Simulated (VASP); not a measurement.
# How uniaxial stress along [001] changes AlIr (Pm-3m)

How do stress and energy of AlIr follow uniaxial stress along [001]?

Main program and level: VASP 6.6.1; PBEsol; plane waves and PAW (Ir, Al); cell typed or built by script, in the first sound run; inputs show where later runs differ.

## (1) Set-up

The structure is cubic, space group Pm-3m (No. 221). The conventional cell has a = 2.980 Å, b = 2.980 Å, c = 2.980 Å, α = 90.00°, β = 90.00°, γ = 90.00°. Ir has 8 Al at 2.58 Å nearest. Nearest to Al lie 8 Ir at 2.58 Å. Farther neighbours are not listed.

As a file:

```cif
data_structure
_symmetry_space_group_name_H-M 'P 1'
_symmetry_Int_Tables_number 1
_cell_length_a 2.9800
_cell_length_b 2.9800
_cell_length_c 2.9800
_cell_angle_alpha 90.000
_cell_angle_beta 90.000
_cell_angle_gamma 90.000
_cell_volume 26.46
loop_
_atom_site_label
_atom_site_type_symbol
_atom_site_fract_x
_atom_site_fract_y
_atom_site_fract_z
_atom_site_occupancy
Ir1 Ir 0.00000 0.00000 0.00000 1
Al2 Al 0.50000 0.50000 0.50000 1
```

## (2) Relax the crystal, PBEsol

The series starts from the cell that this level prefers, so that zero strain is near zero stress.

This step took 2 runs in a row; the last is shown.

Level: PBEsol; plane waves and PAW (Ir, Al); cell typed or built by script.

The input, INCAR:

```
SYSTEM = AlIr
PREC = Accurate
ENCUT = 450
EDIFF = 1E-07
NELM = 120
ISMEAR = 1
SIGMA = 0.15
LREAL = .FALSE.
ALGO = Normal
GGA = PS
NBANDS = 12
LASPH = .TRUE.
LORBIT = 11
LWAVE = .FALSE.
LCHARG = .FALSE.
KPAR = 8
IBRION = 2
NSW = 40
ISIF = 3
EDIFFG = -0.005
POTIM = 0.4
```

The input, POSCAR:

```
AlIr
1.0
    2.9906660259      0.0000000000      0.0000000000
    0.0000000000      2.9906660259      0.0000000000
    0.0000000000      0.0000000000      2.9906660259
Ir Al
1 1
Direct
    0.0000000000      0.0000000000      0.0000000000
    0.5000000000      0.5000000000      0.5000000000
```

The input, KPOINTS:

```
Automatic mesh
0
Gamma
17 17 17
0 0 0
```

PAW data sets: Ir and Al (PBE family, release 64).

On the command line:

```sh
> mpirun -np 8 vasp_std
```

Output:

```text
[banner, memory and clock lines left out]
running    8 mpi-ranks, on    1 nodes
[...]
|                                                                             |
|           W    W    AA    RRRRR   N    N  II  N    N   GGGG   !!!           |
|           W    W   A  A   R    R  NN   N  II  NN   N  G    G  !!!           |
|           W    W  A    A  R    R  N N  N  II  N N  N  G       !!!           |
|           W WW W  AAAAAA  RRRRR   N  N N  II  N  N N  G  GGG   !            |
|           WW  WW  A    A  R   R   N   NN  II  N   NN  G    G                |
|           W    W  A    A  R    R  N    N  II  N    N   GGGG   !!!           |
|                                                                             |
|     For optimal performance we recommend to set                             |
|       NCORE = 2 up to number-of-cores-per-socket                            |
|     NCORE specifies how many cores store one orbital (NPAR=cpu/NCORE).      |
|     This setting can greatly improve the performance of VASP for DFT.       |
[...]
|     You enforced a specific xc type in the INCAR file but a different       |
|     [... a line on the potential file left out ...]
|     I HOPE YOU KNOW WHAT YOU ARE DOING!                                     |
|                                                                             |

 LDA part: xc-table for (Slater+PW92), standard interpolation
 POSCAR, INCAR and KPOINTS ok, starting setup
[...]
entering main loop
       N       E                     dE             d eps       ncg     rms          rms(c)
DAV:   1     0.522935571418E+02    0.52294E+02   -0.49470E+03  4056   0.805E+02
DAV:   2    -0.145386057605E+02   -0.66832E+02   -0.59532E+02  4036   0.196E+02
DAV:   3    -0.165499362046E+02   -0.20113E+01   -0.19910E+01  5076   0.379E+01
DAV:   4    -0.165758599916E+02   -0.25924E-01   -0.25917E-01  4396   0.424E+00
[...]
DAV:  11    -0.157971955525E+02    0.63565E-06   -0.22371E-06  4832   0.154E-02    0.244E-03
DAV:  12    -0.157971953028E+02    0.24971E-06   -0.73960E-08  2768   0.196E-03    0.499E-04
DAV:  13    -0.157971952869E+02    0.15865E-07   -0.72897E-09  2464   0.906E-04
   1 F= -.15797195E+02 E0= -.15797887E+02  d E =-.157972E+02
[...]
reached required accuracy - stopping structural energy minimisation
```

Elapsed: 15 s, on 8 MPI ranks of AMD EPYC 7R43, shared host; peak memory 1.2 GiB.

The logs omit lines about the potential files and the build; timing stands in the text.

Parts of OUTCAR (step 2):

```text
  Total       -0.0002974     -0.0002974     -0.0002974      0.0000000      0.0000000      0.0000000
  in kB       -0.0178136     -0.0178136     -0.0178136      0.0000000      0.0000000      0.0000000
  external PRESSURE =      -0.0178136 kB  Pullay stress =       0.0000000 kB

 POSITION                                       TOTAL-FORCE (eV/Angst)
 -----------------------------------------------------------------------------------
      0.00000      0.00000      0.00000         0.000000      0.000000      0.000000
      1.49533      1.49533      1.49533         0.000000      0.000000      0.000000
 -----------------------------------------------------------------------------------
    total drift:                               -0.000000      0.000000      0.000000

  FREE ENERGIE OF THE ION-ELECTRON SYSTEM (eV)
  ---------------------------------------------------
  free  energy   TOTEN  =       -15.7971952869 eV

  energy  without entropy=      -15.7992712672  energy(sigma->0) =      -15.79788728

 reached required accuracy - stopping structural energy minimisation

[... 3 further parts left out ...]
[key lines of the parts left out:]
E-fermi :  10.8580
```

Numbers from this step:

| Item | Value |
| --- | --- |
| energy(sigma→0) of the program | -15.7979 eV |
| stress, compression positive | xx, yy, zz 0.00, 0.00, 0.00 GPa |
| volume | 26.749 Å³ |
| ionic steps | 1 |

## (3) Strain across the axis, PBEsol

One member in full: the axis is strained by -1 %, and the two directions across it are strained alike until their mean stress is under 0.012 GPa or five steps are spent.

Level: PBEsol; plane waves and PAW (Ir, Al); cell typed or built by script.

Changes to INCAR since step 2:

```diff
@@ -15,7 +15,7 @@
 LCHARG = .FALSE.
-KPAR = 8
-IBRION = 2
-NSW = 40
-ISIF = 3
-EDIFFG = -0.005
-POTIM = 0.4
+KPAR = 2
+IBRION = 1
+NSW = 25
+ISIF = 2
+EDIFFG = -0.004
+POTIM = 0.3
```

The input, POSCAR:

```
AlIr
1.0
    2.9996380240      0.0000000000      0.0000000000
    0.0000000000      2.9996380240      0.0000000000
    0.0000000000      0.0000000000      2.9607593660
Ir Al
1 1
Direct
    0.0000000000      0.0000000000      0.0000000000
    0.5000000000      0.5000000000      0.5000000000
```

KPOINTS is that of step 2.

On the command line:

```sh
> mpirun -np 2 vasp_std
```

Output:

```text
[banner, memory and clock lines left out]
running    2 mpi-ranks, on    1 nodes
[...]
[... a notice as in an earlier step ...]

 LDA part: xc-table for (Slater+PW92), standard interpolation
 POSCAR, INCAR and KPOINTS ok, starting setup
[...]
entering main loop
       N       E                     dE             d eps       ncg     rms          rms(c)
DAV:   1     0.510856505575E+02    0.51086E+02   -0.49449E+03 10024   0.805E+02
DAV:   2    -0.145692104063E+02   -0.65655E+02   -0.57975E+02  9940   0.194E+02
DAV:   3    -0.165489414204E+02   -0.19797E+01   -0.19638E+01 12336   0.376E+01
DAV:   4    -0.165742310039E+02   -0.25290E-01   -0.25283E-01 10832   0.426E+00
[...]
DAV:  11    -0.157944645536E+02    0.64468E-06   -0.22553E-06 11896   0.154E-02    0.242E-03
DAV:  12    -0.157944643400E+02    0.21362E-06   -0.82194E-08  6968   0.210E-03    0.394E-04
DAV:  13    -0.157944643017E+02    0.38235E-07   -0.82507E-09  6096   0.934E-04
   1 F= -.15794464E+02 E0= -.15794976E+02  d E =-.157945E+02
 BRION: g(F)=  0.000E+00 g(S)=  0.000E+00
 reached required accuracy - stopping structural energy minimisation
```

Run time: 73 s. Hardware: 2 MPI ranks; peak memory 0.39 GiB.

OUTCAR, selected parts (step 3):

```text
  Total        0.0002508      0.0002508      0.5305435      0.0000000     -0.0000000      0.0000000
  in kB        0.0150847      0.0150847     31.9073539      0.0000000     -0.0000000      0.0000000
  external PRESSURE =      10.6458411 kB  Pullay stress =       0.0000000 kB

 POSITION                                       TOTAL-FORCE (eV/Angst)
 -----------------------------------------------------------------------------------
      0.00000      0.00000      0.00000         0.000000      0.000000      0.000000
      1.49982      1.49982      1.48038         0.000000      0.000000      0.000000
 -----------------------------------------------------------------------------------
    total drift:                                0.000000      0.000000      0.000000

  FREE ENERGIE OF THE ION-ELECTRON SYSTEM (eV)
  ---------------------------------------------------
  free  energy   TOTEN  =       -15.7944643017 eV

  energy  without entropy=      -15.7960001182  energy(sigma->0) =      -15.79497624

[... 1 part as in an earlier step ...]

[... 3 further parts left out ...]
[key lines of the parts left out:]
E-fermi :  10.9087
```

This run gave:

- energy(sigma→0) of the program: -15.7950 eV
- stress, compression positive: xx, yy, zz 0.00, 0.00, 3.19 GPa
- ionic steps: 1

## (4) All members

The other members went through these steps as far as the tables show, with the same cutoff and, step by step, the same mesh; 23 runs are not shown. The session took 1.1 core hours (wall time by ranks) on a shared machine.

```csv
strain along the axis (%),strain across the axis (%),"stress along the axis, tension positive (GPa)",energy above the unstrained row (meV/atom)
-2.000,0.631,-6.370,5.636
-1.500,0.463,?,?
-1.000,0.300,-3.191,1.456
-0.500,0.145,-1.613,0.383
0,0.000,0.002,0.000
0.500,-0.157,1.322,0.358
1.000,-0.346,2.024,1.253
1.500,-0.559,2.275,2.303
2.000,-0.776,2.377,3.342
```

## (5) Stress from the known rows

A least-squares parabola through the 8 rows shown, with e the strain in %: stress = − 0.4928 e² + 2.299 e − 0.04232 (GPa), r.m.s. residual 0.25 GPa.

For the withheld row, e = -1.5, the fit gives -4.600 GPa.

## (6) The withheld row

The calculation gives -4.759 GPa, so the prediction is 0.159 GPa too high, within twice the residual of the fit.

Slopes at zero strain, from cubics through all rows: strain ratio -0.314, stress over strain 273 GPa (the cubic misses the stress by 0.09 GPa r.m.s., so this slope is good to some per cent only).

## (7) Outcome

```json
{
 "error of the predicted stress": "0.159 GPa",
 "Poisson ratio": "0.314",
 "Young's modulus along the axis": "273 GPa"
}
```

In words: As a check, the curvature of the energy gives 325 GPa for the same modulus (energy per volume = E/2 × strain²), 19 % from the slope of the stress. These are static values: temperature and zero-point motion are left out. In a metal the slopes also depend on mesh and smearing, which were held through the series.

[Lines on the potential files, build, host, timing and source positions are cut from VASP's logs without a mark.]

[Logs are printed without paths, hosts, clocks, repeated set-up lines and the standing remarks that a program may print on its own settings, such as how far it seeks lower states.]

[Hosts, paths, dates, database ids (printed as entryN), source tags and the programs' standing remarks are cut or masked in the printed files.]

[In band tables of VASP the shares of atoms and orbitals are scaled to a sum of 1 inside the atoms' spheres.]
